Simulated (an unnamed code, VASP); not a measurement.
**Cross-check of SrO between VASP and the unnamed code**

Aim: how closely do two programs agree when they are given the same cell, functional and k mesh? The cell is taken from a series of runs on this material, whose earlier steps may have relaxed, scaled, displaced or heated it; both programs get it as it stands.

Method: plane waves, with VASP 6.6.1 beside it; HSE06, in the unnamed code.

## Step 1: Starting point

Symmetry: Fm-3m, No. 225, cubic system. The conventional cell has a = 5.123 Å, b = 5.123 Å, c = 5.123 Å, α = 90.00°, β = 90.00°, γ = 90.00°. Nearest to Sr lie 6 O at 2.56 Å. O has 6 Sr at 2.56 Å nearest. Farther neighbours and most contacts between anions are not listed.

## Step 2: unnamed code: single point, HSE06

The unnamed code runs on its PAW soft_1 files.

With cell and atoms fixed, the geometry can't cause a difference; cores, projectors, grids and the points listed under the comparison can.

Input file input.yaml:

```yaml
crystal:
  lattice:
    - [3.622184, 0.0, 0.0]
    - [0.0, 3.622184, 0.0]
    - [0.0, 0.0, 5.122542]
  atoms:
    - { symbol: Sr, position: [0.0, 0.0, 0.0] }
    - { symbol: Sr, position: [0.5, 0.5, 0.5] }
    - { symbol: O, position: [0.0, 0.0, 0.5] }
    - { symbol: O, position: [0.5, 0.5, 0.0] }
kpoints:
  mp_grid: { grid: [5, 5, 4] }
scf:
  occupations: { method: fermi_dirac, width: 0.02 }
hamiltonian:
  xc: hse06
  pseudopotentials: { kind: paw, paw: { folder: soft_1 } }
basis:
  ecutwfc: 600
output:
  forces: true
  stress: true
```

Launch:

```bash
dft run input.yaml --threads 4 --pin off --max-ram 18432MiB --backend cpu --events-out ev --progress --plain --runs-dir out
```

Numbers of over 12 decimals in the logs are rounded to 6 here.

The program printed:

```text
Warning: output.stress: scf.convergence.dr2_threshold = 1e-7 eV (the SCF's general default) is looser than the 4e-10 eV advised for a printed stress (1e-10 eV for each atom of the cell: 4). What an SCF threshold leaves in a stress goes as its square root, and in the free energy as the threshold itself, and one threshold admits the most on a small cell: [figures from the program's tests cut] Set scf.convergence.dr2_threshold to 4e-10 eV or tighter. The threshold is an SCF's pass mark: one that does not reach it within its budget of iterations ends unconverged, or closes short of it on a stop that the run arms, and scf.convergence.dr2_threshold's page says what that costs each kind of run
Warning: output.stress: scf.exx.energy_threshold = 1e-6 eV is looser than the 4e-8 eV advised for a stress under a hybrid functional (1e-8 eV for each atom of the cell: 4). Every SCF of the exchange loop can meet its threshold on dr2 while the loop round them stops early: no threshold on dr2 bounds what that leaves in the stress. Set scf.exx.energy_threshold to 4e-8 eV or tighter. The threshold is the loop's pass mark: a loop that does not reach it within its budget of cycles ends unconverged, and scf.exx.energy_threshold's page has the law
Engine: dft, aarch64-unknown-linux-gnu
Pseudopotentials: kind: paw
Pseudopotential: Sr, paw, valence charge 10, recommended cutoff 420 eV (normal), soft_1/Sr.paw
Pseudopotential: O, paw, valence charge 6, recommended cutoff 420 eV (normal), soft_1/O.paw
Functional definition: HSE06
  parameter a = 0.25
  parameter omega = 0.11/bohr
  exchange = pbe_x - a*pbe_x_sr(omega) + a*exact_x_sr(omega)
  correlation = pbe_c
Crystal: 4 atoms, lattice volume = 67.209 Å³
Basis set: ecut = 600 eV, 2245 PW (Γ), exchange–correlation on 60×60×90 points (8 copies of the dense FFT grid, shifted against one another)
Bands: 20, of which v1, the nominal top of the filled ones, is band 16 counted from 1 (15 counted from 0)
Symmetry: 32 space group operations
Space group: Fm-3m (ITA 225), of the structure as read, at distance tolerance 4.1e-5 Å
k-points: 18 of 100
Non-local potential: Sr, projectors of the file, l = 0: 3, l = 1: 2, l = 2: 2
Non-local potential: O, projectors of the file, l = 0: 2, l = 1: 2, l = 2: 1
PAW form: soft (Blöchl's): semilocal exchange-correlation on the pseudo side does not see the compensation charge
PAW frozen core: Sr, regenerated for the run's functional, and the local potential with it (the file was generated under x = pbe(κ = 0.804, μ = 0.219515), c = pbe(β = 0.066725))
PAW frozen core: O, regenerated for the run's functional, and the local potential with it (the file was generated under x = pbe(κ = 0.804, μ = 0.219515), c = pbe(β = 0.066725))
PAW one-centre angular grid: Sr, 110 points (default); XC on 64 Gauss nodes
PAW one-centre angular grid: O, 110 points (default); XC on 96 Gauss nodes
Initial density: superposition of atomic densities (chi_scale 0.1, normalization cell, long waves kept (reshape's long-wave potential 0.00 eV rms))
Initial wavefunctions: pseudopotential atomic-orbital guess
Functional: x = pbe(κ = 0.804, μ = 0.219515), c = pbe(β = 0.066725), warm-up for x = pbe(κ = 0.804, μ = 0.219515) + 0.25 (exact − pbe) at short range (hse, ω = 0.207870 Å⁻¹), c = pbe(β = 0.066725); HSE06 as pw.x's `hse` composes it (authors' and Libxc's form: `xc: wpbeh`)
SCF iter   1: F=—  HF=-8229.908379 eV  |F-HF|=—  |Δ(HF+E_count)|=         —  Δρ=8.39e-2  dr2=3.92e0  ethr=1.00e-1  ⟨swp⟩=7.1  Hψ=1269  notcnv=0
preconditioner: auto → none  [insulator: Δε(μ)=2.236 eV  Ē_g=14.758 eV  σ=0.020 eV  W_gap=1.00  n_scr=14 (ndim 8)  ℏωp=24.0 eV  f_vac=0.000  D(μ)=0.00/eV (n_scr^D=0)]
iter 2 solved again at ethr=6.40e-4 eV; its pass at ethr=1.23e-2 eV (dr2=2.05e-1 eV) is discarded
SCF iter   2: F=—  HF=-8229.196694 eV  |F-HF|=—  |Δ(HF+E_count)|=   7.12e-1  Δρ=1.64e-2  dr2=2.05e-1  ethr=6.40e-4  ⟨swp⟩=4.6  Hψ=1811  notcnv=0  defer=7
SCF iter   3: F=—  HF=-8229.246078 eV  |F-HF|=—  |Δ(HF+E_count)|=   4.94e-2  Δρ=8.07e-3  dr2=4.41e-2  ethr=6.39e-4  ⟨swp⟩=2.3  Hψ=725  notcnv=0  defer=4
SCF iter   4: F=-8229.277595 eV  HF=-8229.277238 eV  |F-HF|=3.57e-4  |Δ(HF+E_count)|=   3.12e-2  Δρ=1.12e-3  dr2=8.90e-4  ethr=1.38e-4  ⟨swp⟩=4.4  Hψ=953  notcnv=0  defer=9
SCF 1 stopped early in 4 iterations: F = -8229.277595 eV  dr2 = 8.90e-4
  greatest PAW one-centre occupation: 0.987 electrons in one spin orbital (limit 2), on the Sr atom at site 1 (counted from 0), in its partial waves of l = 0
Initial density: handed on by an earlier stage of this run
Initial wavefunctions: those handed on with the density
Functional: x = pbe(κ = 0.804, μ = 0.219515) + 0.25 (exact − pbe) at short range (hse, ω = 0.207870 Å⁻¹), c = pbe(β = 0.066725); HSE06 as pw.x's `hse` composes it (authors' and Libxc's form: `xc: wpbeh`)
Exchange kernel: α = 0.2500, screened, ω = 0.2079 Å⁻¹, Wigner–Seitz truncation, v(0) = 1043.6443 eV·Å³, q-mesh 5×5×4, nearest image of the exchange supercell L = 18.11 Å, pair-density grid 24×24×30, without the augmentation charges, whose exchange is taken in its separable form by FFT convolution over the k-point mesh (sized by the pseudopotential files, 30×30×45 at the most), smooth part of the exact exchange by density-matrix convolution
Frozen-core exchange: fock
SCF iter   1: F=—  HF=-8234.005083 eV  |F-HF|=—  |Δ(HF+E_count)|=         —  Δρ=8.10e-3  dr2=7.31e-2  ethr=2.78e-5  ⟨swp⟩=5.5  Hψ=1491  notcnv=0
preconditioner: auto → none  [insulator: Δε(μ)=4.949 eV  Ē_g=16.983 eV  σ=0.020 eV  W_gap=1.00  n_scr=14 (ndim 8)  ℏωp=24.0 eV  f_vac=0.000  D(μ)=0.00/eV (n_scr^D=0)]
SCF iter   2: F=—  HF=-8233.987059 eV  |F-HF|=—  |Δ(HF+E_count)|=   1.80e-2  Δρ=3.06e-3  dr2=4.99e-3  ethr=2.78e-5  ⟨swp⟩=4.4  Hψ=1121  notcnv=0
SCF iter   3: F=—  HF=-8233.996420 eV  |F-HF|=—  |Δ(HF+E_count)|=   9.36e-3  Δρ=7.58e-4  dr2=1.55e-4  ethr=1.16e-5  ⟨swp⟩=3.4  Hψ=924  notcnv=0  defer=1
SCF iter   4: F=—  HF=-8233.996499 eV  |F-HF|=—  |Δ(HF+E_count)|=   7.94e-5  Δρ=3.74e-4  dr2=6.94e-5  ethr=4.65e-7  ⟨swp⟩=3.8  Hψ=905  notcnv=0  defer=1
SCF iter   5: F=-8233.996484 eV  HF=-8233.996487 eV  |F-HF|=3.61e-6  |Δ(HF+E_count)|=   1.16e-5  Δρ=8.49e-5  dr2=5.48e-6  ethr=2.14e-7  ⟨swp⟩=3.1  Hψ=757  notcnv=0  defer=1
SCF 2 stopped early in 5 iterations: F = -8233.996484 eV  dr2 = 5.48e-6
  greatest PAW one-centre occupation: 0.988 electrons in one spin orbital (limit 2), on the Sr atom at site 1 (counted from 0), in its partial waves of l = 0
hybrid outer 1: dexx = +1.218e-2 eV, tail = 2.42e-5 eV
Exchange kernel: α = 0.2500, screened, ω = 0.2079 Å⁻¹, Wigner–Seitz truncation, v(0) = 1043.6443 eV·Å³, q-mesh 5×5×4, nearest image of the exchange supercell L = 18.11 Å, pair-density grid 24×24×30, without the augmentation charges, whose exchange is taken in its separable form by FFT convolution over the k-point mesh (sized by the pseudopotential files, 30×30×45 at the most), smooth part of the exact exchange by density-matrix convolution
Frozen-core exchange: fock
SCF iter   1: F=—  HF=-8233.996402 eV  |F-HF|=—  |Δ(HF+E_count)|=         —  Δρ=4.77e-5  dr2=9.87e-7  ethr=3.78e-7  ⟨swp⟩=6.3  Hψ=901  notcnv=0
preconditioner: auto → none  [insulator: Δε(μ)=4.792 eV  Ē_g=16.957 eV  σ=0.020 eV  W_gap=1.00  n_scr=14 (ndim 8)  ℏωp=24.0 eV  f_vac=0.000  D(μ)=0.00/eV (n_scr^D=0)]
SCF iter   2: F=—  HF=-8233.996402 eV  |F-HF|=—  |Δ(HF+E_count)|=   8.53e-8  Δρ=2.61e-5  dr2=1.93e-7  ethr=3.05e-9  ⟨swp⟩=4.0  Hψ=976  notcnv=0
SCF iter   3: F=—  HF=-8233.996402 eV  |F-HF|=—  |Δ(HF+E_count)|=   2.54e-8  Δρ=8.56e-6  dr2=5.49e-8  ethr=5.67e-10  ⟨swp⟩=4.0  Hψ=875  notcnv=0
SCF iter   4: F=—  HF=-8233.996402 eV  |F-HF|=—  |Δ(HF+E_count)|=   8.06e-9  Δρ=5.20e-6  dr2=5.11e-8  ethr=1.35e-10  ⟨swp⟩=2.1  Hψ=707  notcnv=0
SCF iter   5: F=—  HF=-8233.996403 eV  |F-HF|=—  |Δ(HF+E_count)|=   4.17e-7  Δρ=1.65e-5  dr2=1.42e-7  ethr=5.29e-11  ⟨swp⟩=5.0  Hψ=1307  notcnv=0  defer=1
SCF iter   6: F=-8233.996403 eV  HF=-8233.996403 eV  |F-HF|=9.90e-9  |Δ(HF+E_count)|=   3.45e-8  Δρ=4.20e-6  dr2=1.29e-8  ethr=5.29e-11  ⟨swp⟩=4.1  Hψ=936  notcnv=0  defer=1
SCF 3 converged in 6 iterations: F = -8233.996403 eV  dr2 = 1.29e-8
  Residual-converged pass: ⟨swp⟩=3.7  Hψ=766  notcnv=0  max |occ|·‖R‖ = 2.4e-6 eV (tolerance 2.4e-6 eV)  dr2=1.28e-8  dr2_onsite=4.09e-10  max |Δocc| = 0.0e0
hybrid outer 2: dexx = +4.979e-7 eV, tail = 3.15e-8 eV, Δε = 2.68e-3 eV (about 1.22e-4 eV left of the loop's levels)
hybrid SCF converged: 2 outer / 11 inner (+4 warm-up), last move |dexx| = 4.98e-7 eV, tail = 3.15e-8 eV
Stability not checked: this state was not tested for a lower state beside it, because the functional holds exact exchange (a hybrid, or Hartree-Fock), whose exchange loop this test does not read (fock_operator; see scf.lower_state_search)
Free energy (F): -8233.996403 eV
Frozen-core exchange: fock
Harris-Foulkes:  -8233.996403 eV  (|F-HF|=9.90e-9)
Internal energy: -8233.996403 eV  (E = F + TS)
E sigma→0 (E₀):  -8233.996403 eV
Fermi energy:    9.419403 eV
--- Per-component energies (eV) ---
  E_band       = -166.140730
  E_kinetic    = 811.654921
  E_local      = -1749.744455  (includes V_loc(G=0)·N_el)
  E_nonlocal   = 567.355573
  E_hartree    = 466.838308
  E_xc         = -398.859333
  E_vxc        = -399.132143  (∫ρ·V_xc dr)
  E_exx        = -86.005230  (= α·E_x^exact, valence–valence)
  E_paw        = -5724.049509  (= ΣΔE_a)
  E_vpaw       = -157.938195  (= ΣTr[D̂ρ^β])
  E_aug_tail   = 0.000374  (compensation charges beyond the density's cutoff)
  E_ewald      = -2120.389694
  E_core_change = -0.797357  (= ΣΔE_core)
  E_smearing   = -0.000000  (= −TS)
  E_closure    = -0.000001  (closes the sum)
  Σ components = -8233.996403   (vs F -8233.996403, Δ=-1.82e-12)
--- Forces (eV/Å), atoms counted from 1 ---
  atom   1  Sr    -0.00000000     0.00000000     0.00000000
  atom   2  Sr    -0.00000000     0.00000000     0.00000000
  atom   3  O      0.00000000    -0.00000000    -0.00000000
  atom   4  O      0.00000000    -0.00000000    -0.00000000
  max |Σ_I F_I| component: 1.95e-29 eV/Å
--- Stress (GPa, compression-positive) ---
        1.741132       0.000000      -0.000000
        0.000000       1.741132       0.000000
       -0.000000       0.000000       1.746250
  P = ⅓ Tr σ = 1.7428 GPa (17.428 kbar)
--- Band table (eV; the first three rows and the last of 18) ---
  k-point 0: bands = [... 12 lower, 6.9329, 7.0114, 7.0115, 7.0115, 11.8035, 12.5965]
  k-point 1: bands = [... 12 lower, 6.8983, 6.8983, 6.9443, 6.9443, 12.1100, 13.3836]
  k-point 2: bands = [... 12 lower, 6.8723, 6.8723, 6.8723, 6.8723, 12.9864, 12.9864]
  k-point 17: bands = [... 12 lower, 6.3041, 6.3041, 6.5794, 6.5794, 14.8164, 14.8164]
  guard bands above this table: 2 of the run's 20 bands. The solve was not asked for them (output.publish_guard_bands: true or output.eigenvalues: true publishes all)
```

Together with a second run for the bands (not shown), it took 6.8 min on 4 threads of Arm Neoverse V2, shared host.

The run ends at a pressure of 1.74 GPa.

(Continued in part 2 of 2.)

[Lines on the potential files, build, host, timing and source positions are cut from VASP's logs without a mark.]

[Logs are printed without paths, hosts, clocks, repeated set-up lines and the standing remarks that a program may print on its own settings, such as how far it seeks lower states.]

[Hosts, paths, dates, database ids (printed as entryN), source tags and the programs' standing remarks are cut or masked in the printed files.]

[VASP runs that did not converge can be left out without a line of their own.]
